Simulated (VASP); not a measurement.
All values below come from PBE GGA, VASP's PBE PAW potentials (set 64) (plane waves; VASP).

VASP ran on this input.

INCAR:
```
ALGO = Normal
DIPOL = 0.5 0.5 0.5
EDIFF = 1E-5
EDIFFG = -0.03
ENCUT = 400
GGA = PE
IBRION = 2
IDIPOL = 3
ISIF = 2
ISMEAR = 1
LASPH = .True.
LCHARG = .False.
LDIPOL = .True.
LMAXMIX = 4
LREAL = .False.
LWAVE = .True.
NELM = 100
NELMIN = 4
NSW = 50
PREC = Normal
SIGMA = 0.1
SYSTEM = Tc(100) slab
```

File KPOINTS:
```
Automatic mesh
0
Gamma
6 10 1
0 0 0
```

### POSCAR
```
Tc(100) slab
1
    4.4013971944     0.0000000000     0.0000000000
    0.0000000000     2.7473869675     0.0000000000
    0.0000000000     0.0000000000    24.5576678105
Tc
8
Direct
  0.2500000000   0.5000000000   0.3708180000
  0.7500000000   0.0000000000   0.3385220000
  0.2500000000   0.0000000000   0.4677040000
  0.7500000000   0.5000000000   0.4354090000
  0.2500000000   0.5000000000   0.5645910000
  0.7500000000   0.0000000000   0.5322960000
  0.2500000000   0.0000000000   0.6614780000
  0.7500000000   0.5000000000   0.6291820000
```

POTCAR, in this order: Tc_pv (PBE.64 set). Program: vasp_std.

Problem. What does the run give for the energy per atom (σ→0), band gap (on the k-mesh)?

Solution. 
```json
{
  "energy per atom (σ→0)": "-9.864 eV/atom",
  "band gap (on the k-mesh)": "none (metal, semimetal or under 0.01 eV)"
}
```

**OSZICAR**
```
...
DAV:   2    -0.789170437149E+02   -0.54603E-02   -0.53876E-02  3120   0.136E+00    0.301E-01
DAV:   3    -0.789162145607E+02    0.82915E-03   -0.62173E-03  4166   0.660E-01    0.134E-01
DAV:   4    -0.789161373851E+02    0.77176E-04   -0.12451E-03  4104   0.234E-01    0.123E-01
DAV:   5    -0.789161838821E+02   -0.46497E-04   -0.79421E-04  3902   0.179E-01    0.116E-01
DAV:   6    -0.789160639448E+02    0.11994E-03   -0.92034E-04  3942   0.220E-01    0.395E-02
DAV:   7    -0.789160551034E+02    0.88414E-05   -0.11057E-04  3410   0.713E-02    0.199E-02
DAV:   8    -0.789160530815E+02    0.20220E-05   -0.23165E-05  2222   0.356E-02
   8 F= -.78916053E+02 E0= -.78915549E+02  d E =-.817068E-03
```

The cell is a thin slab with vacuum, built from Tc (hcp): (100) face.
